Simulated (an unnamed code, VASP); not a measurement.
# Ga2O3 (partly crystallised Ga2O3) in two plane-wave programs, part 2 of 2

Wanted: the spread between two codes on one cell, functional and k mesh. The structure shown is the start of the unnamed-code relaxation below; VASP solves that cell, so the two are compared at the walk's first step.

VASP 6.6.1 and the unnamed code.

So far. Step 3 (VASP: single point, PBE, start cell, pair 1): The run ends at a pressure of -4.27 GPa, with forces up to 0.24 eV/Å.

### Step 6. VASP: single point, PBE, start cell, pair 2

Level of this step: PBE; plane waves and PAW (Ga_d, O) (VASP).

The same cell, functional and mesh now go to VASP, with its own data sets.

Contents of INCAR:

```
SYSTEM = Ga2O3
PREC = Accurate
ENCUT = 520
EDIFF = 1E-06
NELM = 120
ISMEAR = 0
SIGMA = 0.01
LREAL = Auto
ALGO = Normal
GGA = PE
NBANDS = 488
LORBIT = 11
LWAVE = .FALSE.
LCHARG = .FALSE.
ISIF = 2
LASPH = .TRUE.
GGA_COMPAT = .FALSE.
EFERMI = MIDGAP
NCORE = 2
```

Contents of POSCAR:

```
Ga2O3
1.0
    9.5433100000      0.2658300000     -0.2201000000
    0.2658300000     10.1720400000      0.3397300000
   -0.2201000000      0.3397300000      9.7513500000
Ga O
38 57
Direct
    0.3084754276      0.3998501132      0.8771866831
    0.5296356191      0.7849827450      0.1260738884
    0.9004292657      0.9872083042      0.8151076727
    0.9582950167      0.2475490999      0.7628913820
    0.8377736845      0.9527213024      0.1285592231
    0.0956762542      0.4950703682      0.0294080396
    0.4705569663      0.3762771405      0.4029838900
    0.8481167472      0.3706602854      0.3510843193
    0.1405509485      0.5522557048      0.3840409208
    0.6973397339      0.4565010508      0.6219033645
    0.0737893646      0.7577491241      0.1137084536
    0.1751494090      0.0400218245      0.7171472433
    0.1722794310      0.3023468763      0.4942702701
    0.2796129972      0.8365327288      0.3353430609
    0.3352341967      0.5875847841      0.6144549081
    0.4866102571      0.2096541020      0.7074279079
    0.4009369343      0.1003616264      0.4404569997
    0.7626983397      0.5663322508      0.0809395467
    0.1542208595      0.0164789412      0.0252524646
    0.3625094923      0.5656401711      0.1631285313
    0.6724288564      0.3186511617      0.9196004894
    0.2609595572      0.2745271734      0.1967083616
    0.7652072363      0.1528673465      0.5263361985
    0.0358583046      0.5070686076      0.6883278720
    0.9294760688      0.2407381706      0.0948372999
    0.8368994181      0.6915704639      0.3495264069
    0.7342897336      0.7337051568      0.6296928648
    0.9505424562      0.7250060236      0.8666500637
    0.5537163111      0.6167564616      0.8743243025
    0.0128421864      0.8153823531      0.5447980760
[... 59 atom lines left out ...]
    0.9111166763      0.7964781300      0.2030743708
    0.6102739045      0.0634631291      0.4975168523
    0.6836379546      0.5938546939      0.7416325389
    0.3055515025      0.4214246539      0.0654249194
    0.7033481147      0.3315559887      0.4716339178
    0.2822528949      0.1348918736      0.0798963268
```

Contents of KPOINTS:

```
Automatic mesh
0
Gamma
1 1 1
0 0 0
```

Potentials, in the order of the species: Ga_d and O (PBE family, release 64).

The run is started by

```
$ mpirun -np 8 vasp_gam
```

Numbers of over 12 decimals in the logs are rounded to 6 here.

The program printed:

```text
[... set-up lines as in an earlier step ...]
 entering main loop
       N       E                     dE             d eps       ncg     rms          rms(c)
DAV:   1     0.250437012099E+05    0.25044E+05   -0.28476E+05   984   0.374E+03
DAV:   2     0.592788389986E+04   -0.19116E+05   -0.18128E+05   976   0.108E+03
DAV:   3     0.279063788383E+03   -0.56488E+04   -0.53227E+04  1208   0.402E+02
DAV:   4    -0.549587724125E+03   -0.82865E+03   -0.80256E+03  1112   0.161E+02
[...]
DAV:  20    -0.549459110739E+03   -0.17366E-06   -0.20268E-05  1296   0.286E-02    0.424E-03
DAV:  21    -0.549459111699E+03   -0.96060E-06   -0.14374E-05   928   0.122E-02    0.302E-03
DAV:  22    -0.549459111589E+03    0.10994E-06   -0.46185E-06   776   0.114E-02
   1 F= -.54945911E+03 E0= -.54945911E+03  d E =0.000000E+00
```

Hardware: 8 MPI ranks of Intel Xeon 6975P-C (Granite Rapids), shared host.

OUTCAR, selected parts (step 6):

```text
  Total      138.0139360    148.2319729    145.4213779     -1.4251013     -6.8202016     -1.4271215
  in kB      234.1686735    251.5056484    246.7369032     -2.4179737    -11.5718573     -2.4214014
  external PRESSURE =     244.1370750 kB  Pullay stress =       0.0000000 kB

 POSITION                                       TOTAL-FORCE (eV/Angst)
 -----------------------------------------------------------------------------------
      2.85710      4.44730      8.62170         0.174222     -0.067615      0.136342
      5.23540      8.16850      1.37950        -0.108315      0.028151      0.367892
      8.67610     10.55820      8.08560        -0.137009     -0.021414     -0.129128
      9.04320      3.03200      7.31240         0.505797      0.426991      0.250353
      8.22010      9.95750      1.39290        -0.031477     -0.015992      0.107757
      1.03820      5.07130      0.43390         0.103432      0.049998      0.230126
[...]
6.17920      9.63370      4.03610         0.099958     -0.012061     -0.126843
      3.92710      1.45720      9.34300        -0.440469     -0.205314      0.112303
      2.79050      8.17440      8.76490         0.129646      0.183406      0.080186
      5.32320      6.76870      3.94820        -0.292650      0.290690      0.131465
      5.99810      2.09360      1.88570        -0.071759      0.109653      0.487249
      0.14160      6.93570      4.52410         0.283803     -0.179609      0.334007
      6.36530      8.08560      2.96990         0.249068      0.027608     -0.608910
[...]
-----------------------------------------------------------------------------------
    total drift:                               -0.000594     -0.013097      0.049443

  FREE ENERGIE OF THE ION-ELECTRON SYSTEM (eV)
  ---------------------------------------------------
  free  energy   TOTEN  =      -549.4591115894 eV

  energy  without entropy=     -549.4591115894  energy(sigma->0) =     -549.45911159

[... 1 part as in an earlier step ...]

[... 2 further parts left out ...]
[key lines of the parts left out:]
E-fermi :   5.9394
```

The run ends at a pressure of 24.41 GPa, with forces up to 1.3 eV/Å.

### Step 7. Side by side

Forces on 9 of the 95 atoms, those with the largest forces and the largest differences (eV/Å; atoms numbered as in POSCAR):

| atom | unnamed code x, y, z | VASP x, y, z |
| --- | --- | --- |
| Ga2 | -0.107, -0.027, 0.369 | -0.108, 0.028, 0.368 |
| O43 | 1.028, -0.250, -0.734 | 1.068, -0.274, -0.772 |
| O45 | -0.014, 0.910, -0.327 | -0.016, 0.956, -0.338 |
| O47 | 0.348, -0.580, -0.496 | 0.362, -0.582, -0.550 |
| O59 | -0.184, 1.062, -0.091 | -0.183, 1.099, -0.072 |
| O63 | 0.587, 0.660, -0.516 | 0.619, 0.685, -0.526 |
| O66 | -0.725, 0.005, -0.482 | -0.732, 0.018, -0.496 |
| O77 | -1.062, -0.017, -0.321 | -1.109, -0.018, -0.334 |
| O81 | -0.775, -0.454, -0.101 | -0.810, -0.437, -0.106 |

The forces differ by 18 meV/Å r.m.s., which is 5.4 % of the r.m.s. force of 0.336 eV/Å (both taken over all components).

### Step 8. The unnamed code: relaxation, PBE

The two programs are compared at the cell with which this relaxation starts, whose forces are those of its first step. The cell compared in this pair holds 1017.73 Å³, against 944.29 Å³ for the pair before.

The structure compared here is the start of the unnamed-code relaxation; VASP solves that cell, so the two are compared at the walk's first step.

Contents of input.yaml:

```yaml
crystal:
  lattice:
    - [9.78458, 0.27255, -0.22567]
    - [0.27255, 10.4292, 0.34832]
    - [-0.22567, 0.34832, 9.99787]
  atoms:
    - { symbol: Ga, position: [0.30848, 0.39985, 0.87719] }
    - { symbol: Ga, position: [0.52964, 0.78498, 0.12607] }
    - { symbol: Ga, position: [0.90043, 0.98721, 0.81511] }
    - { symbol: Ga, position: [0.9583, 0.24755, 0.76289] }
    - { symbol: Ga, position: [0.83777, 0.95272, 0.12856] }
    - { symbol: Ga, position: [0.09568, 0.49507, 0.02941] }
    - { symbol: Ga, position: [0.47056, 0.37628, 0.40298] }
    - { symbol: Ga, position: [0.84812, 0.37066, 0.35108] }
    - { symbol: Ga, position: [0.14055, 0.55226, 0.38404] }
    - { symbol: Ga, position: [0.69734, 0.4565, 0.6219] }
    - { symbol: Ga, position: [0.07379, 0.75775, 0.11371] }
    - { symbol: Ga, position: [0.17515, 0.04002, 0.71715] }
    - { symbol: Ga, position: [0.17228, 0.30235, 0.49427] }
    - { symbol: Ga, position: [0.27961, 0.83653, 0.33534] }
    - { symbol: Ga, position: [0.33523, 0.58758, 0.61446] }
    - { symbol: Ga, position: [0.48661, 0.20965, 0.70743] }
    - { symbol: Ga, position: [0.40094, 0.10036, 0.44046] }
    - { symbol: Ga, position: [0.7627, 0.56633, 0.08094] }
    - { symbol: Ga, position: [0.15422, 0.01648, 0.02525] }
    - { symbol: Ga, position: [0.36251, 0.56564, 0.16313] }
    - { symbol: Ga, position: [0.67243, 0.31865, 0.9196] }
    - { symbol: Ga, position: [0.26096, 0.27453, 0.19671] }
    - { symbol: Ga, position: [0.76521, 0.15287, 0.52634] }
    - { symbol: Ga, position: [0.03586, 0.50707, 0.68833] }
    - { symbol: Ga, position: [0.92948, 0.24074, 0.09484] }
    - { symbol: Ga, position: [0.8369, 0.69157, 0.34953] }
    - { symbol: Ga, position: [0.73429, 0.73371, 0.62969] }
    - { symbol: Ga, position: [0.95054, 0.72501, 0.86665] }
    - { symbol: Ga, position: [0.55372, 0.61676, 0.87432] }
    - { symbol: Ga, position: [0.01284, 0.81538, 0.5448] }
[... 59 atom lines left out ...]
    - { symbol: O, position: [0.91112, 0.79648, 0.20307] }
    - { symbol: O, position: [0.61027, 0.06346, 0.49752] }
    - { symbol: O, position: [0.68364, 0.59385, 0.74163] }
    - { symbol: O, position: [0.30555, 0.42142, 0.06543] }
    - { symbol: O, position: [0.70335, 0.33156, 0.47163] }
    - { symbol: O, position: [0.28225, 0.13489, 0.0799] }
kpoints:
  mp_grid: { grid: [1, 1, 1] }
hamiltonian:
  xc: pbe
  pseudopotentials: { kind: paw, paw: { folder: soft_1 } }
scf:
  occupations: { method: fixed }
output:
  forces: true
  eigenvalues: true
  stress: true
relax:
  f_tol: 0.05
  max_steps: 70
```

The run is started by

```
$ dft run input.yaml --threads 4 --pin off --max-ram 8192MiB --backend cpu --events-out ev --progress --plain --runs-dir out
```

The program printed:

```text
[...]
Crystal: 95 atoms, lattice volume = 1017.732 Å³
Basis set: ecut = 420 eV, 19901 PW (Γ), exchange–correlation on 144×144×144 points (8 copies of the dense FFT grid, shifted against one another)
Bands: 513, of which v1, the nominal top of the filled ones, is band 418 counted from 1 (417 counted from 0)
Symmetry: 1 space group operations
[...]
k-points: 1
[...]
- { symbol: O, position: [0.654206, 0.768807, 0.292252] }
    - { symbol: O, position: [0.556267, 0.792842, 0.541520] }
    - { symbol: O, position: [0.857666, 0.291538, 0.923058] }
    - { symbol: O, position: [0.536079, 0.500282, 0.265279] }
    - { symbol: O, position: [0.631190, 0.471956, 0.990998] }
    - { symbol: O, position: [0.818822, 0.845366, 0.493537] }
    - { symbol: O, position: [0.829317, 0.134470, 0.702815] }
[...]
- { symbol: O, position: [0.683951, 0.593011, 0.744395] }
    - { symbol: O, position: [0.304858, 0.419664, 0.057981] }
    - { symbol: O, position: [0.697651, 0.331876, 0.468093] }
    - { symbol: O, position: [0.281773, 0.134427, 0.082302] }
```

It took 1.9 min on 4 threads of Arm Neoverse V2, shared host; peak memory 1.7 GiB.

### Step 9. VASP: single point, PBE, start cell, pair 3

The same cell, functional and mesh now go to VASP, with its own data sets.

INCAR is that of step 6.

Contents of POSCAR:

```
Ga2O3
1.0
    9.7845800000      0.2725500000     -0.2256700000
    0.2725500000     10.4292000000      0.3483200000
   -0.2256700000      0.3483200000      9.9978700000
Ga O
38 57
Direct
    0.3084830922      0.3998465645      0.8771909241
    0.5296397612      0.7849820808      0.1260667369
    0.9004251769      0.9872062092      0.8151071461
    0.9583027255      0.2475536222      0.7628857245
    0.8377721359      0.9527179239      0.1285583160
    0.0956817854      0.4950693629      0.0294112594
    0.4705552395      0.3762785987      0.4029783183
    0.8481208689      0.3706569264      0.3510836024
    0.1405525212      0.5522594755      0.3840373467
    0.6973447078      0.4564989601      0.6218986707
    0.0737932923      0.7577457201      0.1137057136
    0.1751462377      0.0400189601      0.7171513380
    0.1722850180      0.3023509937      0.4942717461
    0.2796113317      0.8365344582      0.3353432488
    0.3352335783      0.5875813647      0.6144594619
    0.4866132282      0.2096480726      0.7074296216
    0.4009414639      0.1003628045      0.4404560259
    0.7627015264      0.5663264380      0.0809428437
    0.1542229702      0.0164797737      0.0252517049
    0.3625141860      0.5656401443      0.1631332275
    0.6724335437      0.3186450154      0.9196016398
    0.2609582885      0.2745328830      0.1967084152
    0.7652054063      0.1528698272      0.5263357381
    0.0358557458      0.5070731434      0.6883333999
    0.9294817647      0.2407408969      0.0948403291
    0.8368975050      0.6915731460      0.3495318405
    0.7342909302      0.7337126546      0.6296881878
    0.9505442588      0.7250083347      0.8666520389
    0.5537191062      0.6167626555      0.8743189322
    0.0128380482      0.8153774667      0.5448045317
[... 59 atom lines left out ...]
    0.9111220704      0.7964790957      0.2030715861
    0.6102743057      0.0634635882      0.4975174678
    0.6836380097      0.5938470486      0.7416307459
    0.3055531069      0.4214159011      0.0654305950
    0.7033481768      0.3315616647      0.4716339604
    0.2822466571      0.1348946863      0.0798978268
```

KPOINTS is that of step 6.

The run is started by

```
$ mpirun -np 8 vasp_gam
```

The program printed:

```text
[... set-up lines as in an earlier step ...]
 entering main loop
       N       E                     dE             d eps       ncg     rms          rms(c)
DAV:   1     0.245929070434E+05    0.24593E+05   -0.28992E+05   992   0.365E+03
DAV:   2     0.584482622152E+04   -0.18748E+05   -0.17795E+05   976   0.106E+03
DAV:   3     0.272666357142E+03   -0.55722E+04   -0.52349E+04  1216   0.395E+02
DAV:   4    -0.559318131469E+03   -0.83198E+03   -0.80997E+03  1104   0.157E+02
[...]
DAV:  19    -0.556388842161E+03    0.45429E-05   -0.36986E-05  1440   0.576E-02    0.101E-02
DAV:  20    -0.556388845980E+03   -0.38181E-05   -0.63489E-05  1616   0.251E-02    0.455E-03
DAV:  21    -0.556388845459E+03    0.52065E-06   -0.22822E-06   656   0.270E-02
   1 F= -.55638885E+03 E0= -.55638885E+03  d E =0.000000E+00
```

OUTCAR, selected parts (step 9):

```text
  FREE ENERGIE OF THE ION-ELECTRON SYSTEM (eV)
  ---------------------------------------------------
  free  energy   TOTEN  =      -556.3888454589 eV

  energy  without entropy=     -556.3888454589  energy(sigma->0) =     -556.38884546
```

The run ends at a pressure of 6.44 GPa, with forces up to 0.38 eV/Å.

### Step 10. Comparison

Forces on 9 of the 95 atoms, those with the largest forces and the largest differences (eV/Å; atoms numbered as in POSCAR):

| atom | unnamed code x, y, z | VASP x, y, z |
| --- | --- | --- |
| Ga7 | 0.161, -0.080, 0.086 | 0.211, -0.085, 0.098 |
| O43 | 0.262, -0.064, -0.187 | 0.303, -0.081, -0.219 |
| O45 | -0.007, 0.236, -0.086 | -0.015, 0.274, -0.106 |
| O47 | 0.090, -0.147, -0.126 | 0.102, -0.163, -0.166 |
| O52 | 0.035, 0.175, 0.050 | 0.044, 0.221, 0.070 |
| O59 | -0.045, 0.269, -0.021 | -0.050, 0.308, -0.018 |
| O63 | 0.151, 0.171, -0.138 | 0.176, 0.203, -0.155 |
| O77 | -0.274, -0.009, -0.081 | -0.322, -0.011, -0.095 |
| O81 | -0.196, -0.114, -0.025 | -0.225, -0.111, -0.026 |

The forces differ by 16 meV/Å r.m.s., which is 16.3 % of the r.m.s. force of 0.097 eV/Å (both taken over all components).

### Step 11. Outcome

```json
{
  "r.m.s. force difference (single point, PBE, start cell, pair 1)": "15 meV/Å",
  "r.m.s. force difference (single point, PBE, start cell, pair 2)": "5.4 % of the r.m.s. force",
  "r.m.s. force difference (single point, PBE, start cell, pair 3)": "16 meV/Å"
}
```

The r.m.s. force difference is 5.4 % of the r.m.s. force (single point, PBE, start cell, pair 2), beyond the 3 % picked in this series as the mark of a large difference. What causes the difference of the single point, PBE, start cell, pair 1 pair stays open here. What causes the difference of the single point, PBE, start cell, pair 2 pair stays open here. What causes the difference of the single point, PBE, start cell, pair 3 pair stays open here. 3 further pairs of this series are not shown here. How closely two codes agree says nothing of how well the functional describes the real material.

[Lines on the potential files, build, host, timing and source positions are cut from VASP's logs without a mark.]

[Logs are printed without paths, hosts, clocks, repeated set-up lines and the standing remarks that a program may print on its own settings, such as how far it seeks lower states.]

[Hosts, paths, dates, database ids (printed as entryN), source tags and the programs' standing remarks are cut or masked in the printed files.]

[VASP runs that did not converge can be left out without a line of their own.]
